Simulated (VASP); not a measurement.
Method: PBE GGA, VASP's PBE PAW potentials (set 64) (plane waves; VASP).

VASP input:

### KPOINTS
```
Automatic mesh
0
Gamma
6 6 6
0 0 0
```

**INCAR**
```
SYSTEM = TlCl
PREC = Accurate
ENCUT = 520
EDIFF = 1E-6
NELM = 100
ALGO = Normal
LREAL = .FALSE.
LASPH = .TRUE.
ISMEAR = 0
SIGMA = 0.05
GGA = PE
LMAXMIX = 4
LWAVE = .FALSE.
LCHARG = .TRUE.
```

**POSCAR**
```
TlCl
1
    3.8948864110     0.0000000000    -0.0000000000
   -0.0000000000     3.8948864110     0.0000000000
   -0.0000000000     0.0000000000     3.8948864110
Tl Cl
1 1
Direct
  0.0000000000   0.0000000000   0.0000000000
  0.5000000000   0.5000000000   0.5000000000
```

POTCAR, in this order: Tl_d Cl (PBE.64 set). Program: vasp_std.

Output

### OSZICAR
```
       N       E                     dE             d eps       ncg     rms          rms(c)
DAV:   1     0.103989712488E+03    0.10399E+03   -0.10116E+04   568   0.126E+03
DAV:   2    -0.205133567842E+01   -0.10604E+03   -0.10305E+03   680   0.258E+02
DAV:   3    -0.643287983700E+01   -0.43815E+01   -0.43733E+01   620   0.477E+01
DAV:   4    -0.646423412110E+01   -0.31354E-01   -0.31353E-01   680   0.489E+00
DAV:   5    -0.646468872493E+01   -0.45460E-03   -0.45460E-03   668   0.566E-01    0.304E+00
DAV:   6    -0.604772574800E+01    0.41696E+00   -0.82470E-01   632   0.524E+00    0.200E+00
DAV:   7    -0.601670186828E+01    0.31024E-01   -0.16772E-01   584   0.208E+00    0.124E+00
DAV:   8    -0.601561633231E+01    0.10855E-02   -0.24644E-02   608   0.119E+00    0.209E-01
DAV:   9    -0.601514499088E+01    0.47134E-03   -0.26544E-03   676   0.285E-01    0.110E-01
DAV:  10    -0.601538664287E+01   -0.24165E-03   -0.56822E-04   596   0.141E-01    0.348E-02
DAV:  11    -0.601538180990E+01    0.48330E-05   -0.23850E-05   668   0.372E-02    0.105E-02
DAV:  12    -0.601538227467E+01   -0.46477E-06   -0.34002E-06   576   0.141E-02
   1 F= -.60153823E+01 E0= -.60153823E+01  d E =-.313566E-12
```

### OUTCAR
```
------------------------ aborting loop because EDIFF is reached ----------------------------------------
  FORCE on cell =-STRESS in cart. coord.  units (eV):
  Direction    XX          YY          ZZ          XY          YZ          ZX
  --------------------------------------------------------------------------------------
  Total        0.0077067      0.0077067      0.0077067      0.0000000      0.0000000     -0.0000000
  in kB        0.2089755      0.2089755      0.2089755      0.0000000      0.0000000     -0.0000000
  external PRESSURE =       0.2089755 kB  Pullay stress =       0.0000000 kB
  volume of cell :       59.09
      direct lattice vectors                 reciprocal lattice vectors
     3.894886411  0.000000000  0.000000000     0.256746897  0.000000000  0.000000000
     0.000000000  3.894886411  0.000000000     0.000000000  0.256746897  0.000000000
     0.000000000  0.000000000  3.894886411     0.000000000  0.000000000  0.256746897
  FREE ENERGIE OF THE ION-ELECTRON SYSTEM (eV)
  ---------------------------------------------------
  free  energy   TOTEN  =        -6.0153822747 eV

  energy  without entropy=       -6.0153822747  energy(sigma->0) =       -6.01538227
```
(Selected blocks of OUTCAR.)

File OUTCAR:
```
 val. band max:        2.1998365066   @ k =   0.5000   0.0000   0.0000

 cond. band min:       4.3954853563   @ k =   0.5000   0.0000   0.0000


 Fermi energy:         2.4286705227

 k-point     1 :       0.0000    0.0000    0.0000
  band No.  band energies     occupation
      1     -11.2955      2.00000
      2      -7.6468      2.00000
      3      -7.6468      2.00000
      4      -7.4326      2.00000
      5      -7.4326      2.00000
      6      -7.4326      2.00000
      7      -2.2457      2.00000
      8       0.8880      2.00000
      9       0.8880      2.00000
     10       0.8880      2.00000
     11       9.8448      0.00000
     12       9.8448      0.00000
     13       9.8448      0.00000
     14      10.1556      0.00000

 k-point     2 :       0.1667    0.0000    0.0000
  band No.  band energies     occupation
      1     -11.2441      2.00000
      2      -7.6439      2.00000
      3      -7.6081      2.00000
      4      -7.4498      2.00000
      5      -7.4498      2.00000
      6      -7.4311      2.00000
      7      -2.4337      2.00000
      8       0.9799      2.00000
      9       0.9799      2.00000
     10       1.0715      2.00000
     11       7.7914      0.00000
     12       9.5755      0.00000
     13       9.5755      0.00000
     14      10.3294      0.00000

 k-point     3 :       0.3333    0.0000    0.0000
  band No.  band energies     occupation
      1     -11.1366      2.00000
      2      -7.6379      2.00000
      3      -7.5332      2.00000
      4      -7.4837      2.00000
      5      -7.4837      2.00000
      6      -7.4280      2.00000
      7      -2.7947      2.00000
      8       1.1738      2.00000
      9       1.1738      2.00000
     10       1.6433      2.00000
     11       5.5631      0.00000
     12       9.0299      0.00000
     13       9.0299      0.00000
     14      10.7964      0.00000

 k-point     4 :       0.5000    0.0000    0.0000
  band No.  band energies     occupation
...
```

Unless said otherwise, spin-orbit coupling is left out, though it shifts the bands of the heavy elements here.

The compound is TlCl in the CsCl type structure. It was relaxed first.
